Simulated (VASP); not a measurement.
VASP runs on CaSe (space group Fm-3m) share one base input (PBE GGA, plane waves, VASP's PBE PAW potentials (set 64)) and change the settings named in each case.

### KPOINTS
```
Automatic mesh
0
Gamma
6 6 6
0 0 0
```

INCAR:
```
ALGO = Normal
EDIFF = 1E-6
ENCUT = 300
GGA = PE
ISIF = 2
ISMEAR = 0
LASPH = .TRUE.
LCHARG = .FALSE.
LMAXMIX = 4
LREAL = .FALSE.
LWAVE = .FALSE.
NELM = 100
PREC = Accurate
SIGMA = 0.01
SYSTEM = CaSe
```

### POSCAR
```
CaSe
1
    0.0000000000     3.0400410000     3.0400410000
    3.0400410000     0.0000000000     3.0400410000
    3.0400410000     3.0400410000     0.0000000000
Ca Se
1 1
Direct
  0.0000000000   0.0000000000   0.0000000000
  0.5000000000   0.5000000000   0.5000000000
```

POTCAR, in this order: Ca_sv Se (PBE.64 set). Program: vasp_std.

| change | E(σ→0) (eV/atom) | pressure (GPa) | gap on the mesh (eV) |
|---|---|---|---|
| base run | -4.7342 | -2.54 | 2.20 |
| GGA removed, POTCAR Ca_sv Se (LDA.64 set) | (withheld) | (withheld) | (withheld) |
| GGA_COMPAT = .FALSE., LNONCOLLINEAR = .TRUE., LSORBIT = .TRUE., MAGMOM = 0.0 0.0 0.0 0.0 0.0 0.0, program vasp_ncl | -4.7445 | -2.53 | 2.07 |
| KPOINTS 4×4×4 Γ-centred mesh | (withheld) | (withheld) | (withheld) |

**Question.** Fill in the missing entries.

**Answer.** 
- GGA removed, POTCAR Ca_sv Se (LDA.64 set), E(σ→0) (eV/atom): -5.2180
- GGA removed, POTCAR Ca_sv Se (LDA.64 set), pressure (GPa): -6.11
- GGA removed, POTCAR Ca_sv Se (LDA.64 set), gap on the mesh (eV): 2.04
- KPOINTS 4×4×4 Γ-centred mesh, E(σ→0) (eV/atom): -4.7279
- KPOINTS 4×4×4 Γ-centred mesh, pressure (GPa): -2.46
- KPOINTS 4×4×4 Γ-centred mesh, gap on the mesh (eV): 2.19

Energies of different potentials or functionals have different zeros.

The structure comes from a computed database's CaSe entry; how it stands against other phases isn't given here. The cell was not relaxed at this level, its lattice was scaled by up to 2.5 %.
